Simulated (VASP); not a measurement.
# GdSeCl in VASP: notebook

One slab, GdSeCl, is run at these levels: PBE+D3(BJ)+U; tasks: single point, relaxation of the atoms.

Program: VASP 6.6.1. These are calculated values, not measurements. Logs are shortened: lines on timing, memory, paths and dates and some standing lists are left out, and cuts for length are marked.

### Step 1. The slab as given

The cell holds a slab with vacuum, 3 atoms: a = 3.948 Å, b = 3.948 Å, c = 32.000 Å, α = 90.00°, β = 90.00°, γ = 120.00°.

The cell was built by a generator and needn't be a form met in nature.

### Step 2. Single point, PBE+D3(BJ)+U, collinear spin, typed start (biaxial strain +0.070, atoms relaxed)

Input file INCAR:

```
SYSTEM = GdSeCl
  PREC = Accurate
  ENCUT = 520
  EDIFF = 1E-6
  ISMEAR = 0
  SIGMA = 0.02
  LREAL = .FALSE.
  LASPH = .TRUE.
  NELM = 150
  ALGO = Fast
  ISIF = 2
  LWAVE = .FALSE.
  LCHARG = .FALSE.
  ISPIN = 2
  MAGMOM = 7.71 0 0
  LORBIT = 11
  LMAXMIX = 6
  LDAU = .TRUE.
  LDAUTYPE = 2
  LDAUL = 3 -1 -1
  LDAUU = 6 0 0
  LDAUJ = 0 0 0
  LDAUPRINT = 1
  LDIPOL = .TRUE.
  IDIPOL = 3
  DIPOL = 0.5 0.5 0.500
  GGA = PE
  IVDW = 12
  NBANDS = 26
```

Input file KPOINTS:

```
regular mesh
0
G
  9 9 1
  0 0 0
```

Input file POSCAR:

```
GdSeCl
1.0
    4.2241554807      0.0000000000      0.0000000000
   -2.1120777404      3.6582259558      0.0000000000
    0.0000000000      0.0000000000     32.0000000000
Gd Se Cl
1 1 1
Direct
    0.0000000000      0.0000000000      0.5031738806
    0.3333333333      0.6666666667      0.5497349586
    0.3333333333      0.6666666667      0.4470911608
```

Potentials or basis: VASP PAW PBE potentials, release 64 (Gd, Se, Cl).

The run is started by

```
> cat potpaw_PBE.64/Gd/POTCAR potpaw_PBE.64/Se/POTCAR potpaw_PBE.64/Cl/POTCAR > POTCAR
> mpirun -np 1 vasp_std > vasp.out
```

OUTCAR:

```text
SYSTEM = GdSeCl
   PREC = Accurate
   ENCUT = 520
   EDIFF = 1E-6
   ISMEAR = 0
   LREAL = .FALSE.
   LASPH = .TRUE.
   NELM = 150
   ISIF = 2
   ISPIN = 2
   LORBIT = 11
   GGA = PE
   IVDW = 12
 IVDW          = 12

 ion  position               nearest neighbor table
   1  0.000  0.000  0.503-   2 2.86   2 2.86   2 2.86   3 3.03   3 3.03   3 3.03
   2  0.333  0.667  0.550-   1 2.86   1 2.86   1 2.86
   3  0.333  0.667  0.447-   1 3.03   1 3.03   1 3.03

  LATTYP: Found a hexagonal cell.
 ALAT       =     4.2241554807
 C/A-ratio  =     7.5754787309

  Lattice vectors:

 A1 = (   4.2241554807,   0.0000000000,   0.0000000000)
 A2 = (  -2.1120777404,   3.6582259558,   0.0000000000)
 A3 = (   0.0000000000,   0.0000000000,  32.0000000000)

Analysis of symmetry for initial positions (statically):
=====================================================================
 Subroutine PRICEL returns:
 Original cell was already a primitive cell.

 Routine SETGRP: Setting up the symmetry group for a
 hexagonal supercell.

 Subroutine GETGRP returns: Found  6 space group operations
 (whereof  6 operations were pure point group operations)
 out of a pool of 24 trial point group operations.

The static configuration has the point symmetry C_3v.

Analysis of symmetry for dynamics (positions and initial velocities):
=====================================================================
 Subroutine PRICEL returns:
 Original cell was already a primitive cell.

 Routine SETGRP: Setting up the symmetry group for a
 hexagonal supercell.

 Subroutine GETGRP returns: Found  6 space group operations
 (whereof  6 operations were pure point group operations)
 out of a pool of 24 trial point group operations.

The dynamic configuration has the point symmetry C_3v.

Analysis of structural, dynamic, and magnetic symmetry:
=====================================================================
 Subroutine PRICEL returns:
 Original cell was already a primitive cell.

 Routine SETGRP: Setting up the symmetry group for a
 hexagonal supercell.

 Subroutine GETGRP returns: Found  6 space group operations
 (whereof  6 operations were pure point group operations)
 out of a pool of 24 trial point group operations.

The overall configuration has the point symmetry C_3v.

 Subroutine INISYM returns: Found  6 space group operations
 (whereof  6 operations are pure point group operations),
 and found     1 'primitive' translations

----------------------------------------------------------------------------------------

                                     Primitive cell

  volume of cell :     494.4933
[... 133 lines left out ...]
 -0.0000  0.0000 -0.0000  0.9919  0.0000 -0.0000  0.0000
  0.0000  0.0001 -0.0000  0.0000  0.9914 -0.0000 -0.0000
 -0.0000  0.0000  0.0001 -0.0000 -0.0000  0.9922 -0.0000
  0.0000 -0.0000 -0.0000  0.0000 -0.0000 -0.0000  0.9914

spin component  2

  0.0022  0.0000 -0.0000  0.0017  0.0000 -0.0000  0.0000
  0.0000  0.0064  0.0000  0.0000  0.0002 -0.0000 -0.0000
 -0.0000  0.0000  0.0027 -0.0000 -0.0000  0.0002 -0.0000
  0.0017  0.0000 -0.0000  0.0045  0.0000 -0.0000 -0.0000
  0.0000  0.0002 -0.0000  0.0000  0.0027 -0.0000 -0.0000
 -0.0000 -0.0000  0.0002 -0.0000 -0.0000  0.0064 -0.0000
  0.0000 -0.0000 -0.0000 -0.0000 -0.0000 -0.0000  0.0032

 occupancies and eigenvectors

  o =  0.0013  v =  0.0000  0.0000  0.0000  0.0000  0.0000  0.0000  0.0000  0.8850  0.0000  0.0000 -0.4655 -0.0000 -0.0000 -0.0000      0.0000  0.0000  0.0000  0.0000  0.0000  0.0000  0.0000  0.0000  0.0000  0.0000  0.0000  0.0000  0.0000  0.0000
  o =  0.0027  v =  0.0000  0.0000  0.0000  0.0000  0.0000  0.0000  0.0000 -0.0000  0.0276 -0.8300  0.0000 -0.5556  0.0413 -0.0000      0.0000  0.0000  0.0000  0.0000  0.0000  0.0000  0.0000  0.0000  0.0000  0.0000  0.0000  0.0000  0.0000  0.0000
  o =  0.0027  v =  0.0000  0.0000  0.0000  0.0000  0.0000  0.0000  0.0000  0.0000 -0.0413 -0.5556 -0.0000  0.8300  0.0276 -0.0000      0.0000  0.0000  0.0000  0.0000  0.0000  0.0000  0.0000  0.0000  0.0000  0.0000  0.0000  0.0000  0.0000  0.0000
  o =  0.0032  v =  0.0000  0.0000  0.0000  0.0000  0.0000  0.0000  0.0000  0.0000  0.0000 -0.0000 -0.0000 -0.0000  0.0000  1.0000      0.0000  0.0000  0.0000  0.0000  0.0000  0.0000  0.0000  0.0000  0.0000  0.0000  0.0000  0.0000  0.0000  0.0000
  o =  0.0054  v =  0.0000  0.0000  0.0000  0.0000  0.0000  0.0000  0.0000 -0.4655  0.0000  0.0000 -0.8850 -0.0000 -0.0000  0.0000      0.0000  0.0000  0.0000  0.0000  0.0000  0.0000  0.0000  0.0000  0.0000  0.0000  0.0000  0.0000  0.0000  0.0000
  o =  0.0065  v =  0.0000  0.0000  0.0000  0.0000  0.0000  0.0000  0.0000 -0.0000 -0.7642 -0.0320 -0.0000 -0.0380 -0.6431  0.0000      0.0000  0.0000  0.0000  0.0000  0.0000  0.0000  0.0000  0.0000  0.0000  0.0000  0.0000  0.0000  0.0000  0.0000
  o =  0.0065  v =  0.0000  0.0000  0.0000  0.0000  0.0000  0.0000  0.0000 -0.0000 -0.6431  0.0380 -0.0000 -0.0320  0.7642 -0.0000      0.0000  0.0000  0.0000  0.0000  0.0000  0.0000  0.0000  0.0000  0.0000  0.0000  0.0000  0.0000  0.0000  0.0000
  o =  0.9910  v =  0.9988  0.0000  0.0000  0.0481 -0.0000 -0.0000 -0.0000  0.0000  0.0000  0.0000  0.0000  0.0000  0.0000  0.0000      0.0000  0.0000  0.0000  0.0000  0.0000  0.0000  0.0000  0.0000  0.0000  0.0000  0.0000  0.0000  0.0000  0.0000
  o =  0.9913  v = -0.0000  0.0871 -0.8245 -0.0000 -0.5433  0.1322 -0.0000  0.0000  0.0000  0.0000  0.0000  0.0000  0.0000  0.0000      0.0000  0.0000  0.0000  0.0000  0.0000  0.0000  0.0000  0.0000  0.0000  0.0000  0.0000  0.0000  0.0000  0.0000
  o =  0.9913  v =  0.0000 -0.1322 -0.5433  0.0000  0.8245  0.0871 -0.0000  0.0000  0.0000  0.0000  0.0000  0.0000  0.0000  0.0000      0.0000  0.0000  0.0000  0.0000  0.0000  0.0000  0.0000  0.0000  0.0000  0.0000  0.0000  0.0000  0.0000  0.0000
  o =  0.9914  v =  0.0000  0.0000 -0.0000  0.0000 -0.0000  0.0000  1.0000  0.0000  0.0000  0.0000  0.0000  0.0000  0.0000  0.0000      0.0000  0.0000  0.0000  0.0000  0.0000  0.0000  0.0000  0.0000  0.0000  0.0000  0.0000  0.0000  0.0000  0.0000
  o =  0.9919  v = -0.0481 -0.0000  0.0000  0.9988 -0.0000  0.0000  0.0000  0.0000  0.0000  0.0000  0.0000  0.0000  0.0000  0.0000      0.0000  0.0000  0.0000  0.0000  0.0000  0.0000  0.0000  0.0000  0.0000  0.0000  0.0000  0.0000  0.0000  0.0000
  o =  0.9923  v = -0.0000  0.5433  0.1322  0.0000  0.0871  0.8245 -0.0000  0.0000  0.0000  0.0000  0.0000  0.0000  0.0000  0.0000      0.0000  0.0000  0.0000  0.0000  0.0000  0.0000  0.0000  0.0000  0.0000  0.0000  0.0000  0.0000  0.0000  0.0000
  o =  0.9923  v =  0.0000 -0.8245  0.0871 -0.0000 -0.1322  0.5433 -0.0000  0.0000  0.0000  0.0000  0.0000  0.0000  0.0000  0.0000      0.0000  0.0000  0.0000  0.0000  0.0000  0.0000  0.0000  0.0000  0.0000  0.0000  0.0000  0.0000  0.0000  0.0000

 number of electron      31.0000015 magnetization       6.9999756

 dipolmoment           0.000000      0.000000      0.046138 electrons x Angstroem

 Free energy of the ion-electron system (eV)
  ---------------------------------------------------
  ext. energy  EPLUGINS =         0.00000000
  ---------------------------------------------------
  free energy    TOTEN  =       -21.99523060 eV

  energy without entropy =      -21.99523060  energy(sigma->0) =      -21.99523060

 E-fermi :  -4.9636     XC(G=0):  -1.9101

 val. band max:       -5.2185562503   @ k =   0.3333   0.3333   0.0000
 cond. band min:      -3.1505592239   @ k =   0.2222   0.2222   0.0000
 fundamental gap:      2.0679970264
 Fermi energy:        -4.9636468105

 spin component 1

 k-point     1 :       0.0000    0.0000    0.0000
  band No.  band energies     occupation
      1     -50.1589      1.00000
      2     -27.4701      1.00000
      3     -27.3893      1.00000
      4     -27.3893      1.00000
      5     -19.5824      1.00000
      6     -16.0252      1.00000
[... 337 lines left out ...]
     25       2.8169      0.00000
     26       3.0800      0.00000
 Fermi energy:        -4.9636468105

 spin component 2

 k-point     1 :       0.0000    0.0000    0.0000
  band No.  band energies     occupation
      1     -46.9928      1.00000
      2     -25.2740      1.00000
      3     -25.1427      1.00000
      4     -25.1427      1.00000
      5     -19.5808      1.00000
      6     -16.0242      1.00000
[... 337 lines left out ...]
     25       2.1885      0.00000
     26       3.2311      0.00000

------------------------ aborting loop because EDIFF is reached ----------------------------------------

 vacuum level on the upper side and lower side of the slab       (xc-potential included)         0.275        -0.254

 Edisp (eV)   -0.56317

 E8    (eV) :    -0.2665

  FORCE on cell =-STRESS in cart. coord.  units (eV):
  Direction    XX          YY          ZZ          XY          YZ          ZX
  --------------------------------------------------------------------------------------
  -------------------------------------------------------------------------------------
  Total      -3.36075    -3.36075     0.01177     0.00000     0.00000    -0.00000
  in kB     -10.88897   -10.88897     0.03814     0.00000     0.00000    -0.00000
  external pressure =       -7.25 kB  Pullay stress =        0.00 kB

 VOLUME and BASIS-vectors are now :
 -----------------------------------------------------------------------------
  energy-cutoff  :      520.00
  volume of cell :      494.49
      direct lattice vectors                 reciprocal lattice vectors
     4.224155481  0.000000000  0.000000000     0.236733710  0.136678271  0.000000000
    -2.112077740  3.658225956  0.000000000     0.000000000  0.273356543  0.000000000
     0.000000000  0.000000000 32.000000000     0.000000000  0.000000000  0.031250000

 POSITION                                       TOTAL-FORCE (eV/Angst)
 -----------------------------------------------------------------------------------
      0.00000      0.00000     16.10156         0.000000     -0.000000     -0.013061
     -0.00000      2.43882     17.59152        -0.000000      0.000000      0.020781
     -0.00000      2.43882     14.30692         0.000000      0.000000     -0.007719
 -----------------------------------------------------------------------------------
    total drift:                                0.000000     -0.000000     -0.000190

  FREE ENERGIE OF THE ION-ELECTRON SYSTEM (eV)
  ---------------------------------------------------
  free  energy   TOTEN  =       -22.5584003891 eV

  energy  without entropy=      -22.5584003891  energy(sigma->0) =      -22.55840039

 vacuum level on the upper side and lower side of the slab         1.691         1.148

 total charge

# of ion       s       p       d       f       tot
--------------------------------------------------
    1        2.030   5.610   0.470   6.964  15.074
    2        1.453   2.406   0.014   0.000   3.873
    3        1.597   3.517   0.000   0.000   5.114
--------------------------------------------------
tot          5.079  11.533   0.484   6.964  24.061

 magnetization (x)

# of ion       s       p       d       f       tot
--------------------------------------------------
    1       -0.004  -0.090   0.067   6.909   6.881
    2       -0.003  -0.065   0.001   0.000  -0.067
    3       -0.001  -0.019   0.000   0.000  -0.020
--------------------------------------------------
tot         -0.008  -0.174   0.068   6.909   6.794
```

Wall time 58 min (1 thread of Intel Xeon Platinum 8259CL at 2.50GHz (Skylake/Cascade Lake), shared host); peak memory 0.94 GiB.

Results:

| Property | Result |
| --- | --- |
| Free energy | -22.5584 eV |
| Largest force | 0.021 eV/Å |
| Band gap on the k mesh | 2.07 eV, indirect (least direct gap 2.10 eV) |
| Net moment | 7.00 μB per cell |
| Site moments | Gd +6.88; Se -0.07; Cl -0.02 μB |
| Valence electrons inside the program's atomic spheres | Gd 15.07; Se 3.87; Cl 5.11 |
| Dispersion energy per atom | -0.188 eV |

Forces on the atoms (eV/Å):
```
Gd   0.000  0.000 -0.013
Se   0.000  0.000  0.021
Cl   0.000  0.000 -0.008
```

Levels at points of the mesh, in eV from the valence-band top:
Spin up:
```csv
k point,band 15,band 16,band 17,band 18,band 19,band 20,band 21,band 22,band 23,band 24
"(0.00, 0.00, 0.00)",-2.50,-2.50,-0.65,-0.65,-0.45,2.96,3.41,3.41,3.67,4.69
```
Spin down:
```
           k point  band 9  band 10  band 11  band 12  band 13  band 14  band 15  band 16
(0.00, 0.00, 0.00)   -2.50    -0.57    -0.57    -0.45     2.90     3.71     3.71     3.71
```

Eigenvalues of the final occupation matrices:
```tsv
site	spin	trace	eigenvalues
site 1 f	1	6.94	0.99 0.99 0.99 0.99 0.99 0.99 0.99
site 1 f	2	0.03	0.00 0.00 0.00 0.00 0.01 0.01 0.01
```

Caveat: spin-orbit coupling is left out, which moves the levels of the heavy elements. The state reached can hang on the start; a lower one may exist.

### Step 3. Single point, PBE+D3(BJ)+U, collinear spin, typed start (biaxial strain -0.020, atoms relaxed)

Input file INCAR:

```
SYSTEM = GdSeCl
PREC     = Accurate       ! precision mode
ENCUT    = 520            ! plane-wave cutoff, eV
EDIFF    = 1E-6           ! SCF threshold, eV
ISMEAR   = 0              ! smearing method
SIGMA    = 0.02           ! smearing width, eV
LREAL    = .False.        ! projectors in reciprocal space
LASPH    = .True.         ! aspherical terms in the spheres
NELM     = 150            ! most SCF steps
ALGO     = Normal         ! electronic algorithm
ISIF     = 2              ! what is computed and relaxed
LWAVE    = .False.        ! write WAVECAR
LCHARG   = .False.        ! write CHGCAR
ISPIN    = 2              ! spin polarisation
MAGMOM   = 7.71 0 0       ! initial moments
LORBIT   = 11             ! projections on sites
LMAXMIX  = 6              ! l up to which the mixer works
LDAU     = .True.         ! DFT+U
LDAUTYPE = 2            
LDAUL    = 3 -1 -1        ! shell
LDAUU    = 6 0 0          ! U, eV
LDAUJ    = 0 0 0        
LDAUPRINT= 1            
LDIPOL   = .True.       
IDIPOL   = 3            
DIPOL    = 0.5 0.5 0.500
GGA      = PE             ! functional
IVDW     = 12             ! dispersion correction
NBANDS   = 26             ! bands
```

Input file KPOINTS:

```
regular mesh
0
Gamma
  9 9 1
  0 0 0
```

Input file POSCAR:

```
GdSeCl
1.0
    3.8688526833      0.0000000000      0.0000000000
   -1.9344263417      3.3505247072      0.0000000000
    0.0000000000      0.0000000000     32.0000000000
Gd Se Cl
1 1 1
Direct
    0.0000000000      0.0000000000      0.5020110980
    0.3333333333      0.6666666667      0.5528681062
    0.3333333333      0.6666666667      0.4451207958
```

Potentials or basis: VASP PAW PBE potentials, release 64 (Gd, Se, Cl).

The run is started by

```
> cat potpaw_PBE.64/Gd/POTCAR potpaw_PBE.64/Se/POTCAR potpaw_PBE.64/Cl/POTCAR > POTCAR
> mpirun -np 1 vasp_std > vasp.out
```

OUTCAR:

```text
SYSTEM = GdSeCl
   PREC = Accurate
   ENCUT = 520
   EDIFF = 1E-6
   ISMEAR = 0
   LREAL = .False.
   LASPH = .True.
   NELM = 150
   ISIF = 2
   ISPIN = 2
   LORBIT = 11
   GGA = PE
   IVDW = 12
 IVDW          = 12

 ion  position               nearest neighbor table
   1  0.000  0.000  0.502-   2 2.76   2 2.76   2 2.76   3 2.88   3 2.88   3 2.88
   2  0.333  0.667  0.553-   1 2.76   1 2.76   1 2.76
   3  0.333  0.667  0.445-   1 2.88   1 2.88   1 2.88

  LATTYP: Found a hexagonal cell.
 ALAT       =     3.8688526833
 C/A-ratio  =     8.2711859612

  Lattice vectors:

 A1 = (   3.8688526833,   0.0000000000,   0.0000000000)
 A2 = (  -1.9344263417,   3.3505247072,   0.0000000000)
 A3 = (   0.0000000000,   0.0000000000,  32.0000000000)

Analysis of symmetry for initial positions (statically):
=====================================================================
 Subroutine PRICEL returns:
 Original cell was already a primitive cell.

[... 935 lines left out ...]
 Edisp (eV)   -0.67418

 E8    (eV) :    -0.3188

  FORCE on cell =-STRESS in cart. coord.  units (eV):
  Direction    XX          YY          ZZ          XY          YZ          ZX
  --------------------------------------------------------------------------------------
  -------------------------------------------------------------------------------------
  Total       1.13069     1.13069     0.01967    -0.00000     0.00000    -0.00000
  in kB       4.36726     4.36726     0.07599    -0.00000     0.00000    -0.00000
  external pressure =        2.94 kB  Pullay stress =        0.00 kB

 VOLUME and BASIS-vectors are now :
 -----------------------------------------------------------------------------
  energy-cutoff  :      520.00
  volume of cell :      414.81
      direct lattice vectors                 reciprocal lattice vectors
     3.868852683  0.000000000  0.000000000     0.258474561  0.149230358  0.000000000
    -1.934426342  3.350524707  0.000000000     0.000000000  0.298460715  0.000000000
     0.000000000  0.000000000 32.000000000     0.000000000  0.000000000  0.031250000

 POSITION                                       TOTAL-FORCE (eV/Angst)
 -----------------------------------------------------------------------------------
      0.00000      0.00000     16.06436        -0.000000      0.000000     -0.011571
     -0.00000      2.23368     17.69178         0.000000      0.000000      0.021873
     -0.00000      2.23368     14.24387         0.000000      0.000000     -0.010303
 -----------------------------------------------------------------------------------
    total drift:                                0.000000     -0.000000     -0.002080

  FREE ENERGIE OF THE ION-ELECTRON SYSTEM (eV)
  ---------------------------------------------------
  free  energy   TOTEN  =       -22.7616877697 eV

  energy  without entropy=      -22.7616877697  energy(sigma->0) =      -22.76168777

 vacuum level on the upper side and lower side of the slab         1.820         1.107

 total charge

# of ion       s       p       d       f       tot
--------------------------------------------------
    1        2.038   5.622   0.545   6.967  15.172
    2        1.460   2.426   0.020   0.000   3.906
    3        1.598   3.539   0.000   0.000   5.137
--------------------------------------------------
tot          5.096  11.587   0.565   6.967  24.215

 magnetization (x)

# of ion       s       p       d       f       tot
--------------------------------------------------
    1       -0.003  -0.088   0.069   6.901   6.879
    2       -0.003  -0.069   0.001   0.000  -0.071
    3       -0.001  -0.020   0.000   0.000  -0.020
--------------------------------------------------
tot         -0.007  -0.176   0.070   6.901   6.788
```

stdout:

```text
POSCAR found type information on POSCAR GdSeCl
 POSCAR found :  3 types and       3 ions
 scaLAPACK will be used
 LDA part: xc-table for (Slater+PW92), standard interpolation
 POSCAR, INCAR and KPOINTS ok, starting setup
 FFT: planning ... GRIDC
 FFT: planning ... GRID_SOFT
 FFT: planning ... GRID
 WAVECAR not read
 entering main loop
```

Run time: 11 min. Hardware: 1 thread of Intel Xeon Platinum 8488C (Sapphire Rapids), shared host; peak memory 0.83 GiB.

Results:

```yaml
Free_energy: -22.7617 eV
Largest_force: 0.022 eV/Å
Band_gap_on_the_k_mesh: 2.02 eV, indirect (least direct gap 2.17 eV)
Net_moment: 7.00 μB per cell
Site_moments: Gd +6.88; Se -0.07; Cl -0.02 μB
Valence_electrons_inside_the_program's_atomic_spheres: Gd 15.17; Se 3.91; Cl 5.14
Dispersion_energy_per_atom: -0.225 eV
```

Forces in eV/Å, atoms in the order of the input:
```
Gd   0.000  0.000 -0.012
Se   0.000  0.000  0.022
Cl   0.000  0.000 -0.010
```

Levels at points of the mesh, in eV from the valence-band top:
Spin up:
| k point | band 16 | band 17 | band 18 | band 19 | band 20 | band 21 | band 22 | band 23 |
| --- | --- | --- | --- | --- | --- | --- | --- | --- |
| (0.00, 0.00, 0.00) | -2.49 | -0.86 | -0.09 | -0.09 | 3.35 | 3.79 | 3.87 | 3.87 |
Spin down:
| k point | band 10 | band 11 | band 12 | band 13 | band 14 | band 15 |
| --- | --- | --- | --- | --- | --- | --- |
| (0.00, 0.00, 0.00) | -0.86 | 0.00 | 0.00 | 3.33 | 3.94 | 4.28 |

Eigenvalues of the final occupation matrices:
| site | spin | trace | eigenvalues |
| --- | --- | --- | --- |
| site 1 f | 1 | 6.94 | 0.99 0.99 0.99 0.99 0.99 0.99 0.99 |
| site 1 f | 2 | 0.03 | 0.00 0.00 0.00 0.00 0.00 0.01 0.01 |

Caveat: spin-orbit coupling is left out, which moves the levels of the heavy elements. The state reached can hang on the start; a lower one may exist.

(Continued in part 2 of 2.)
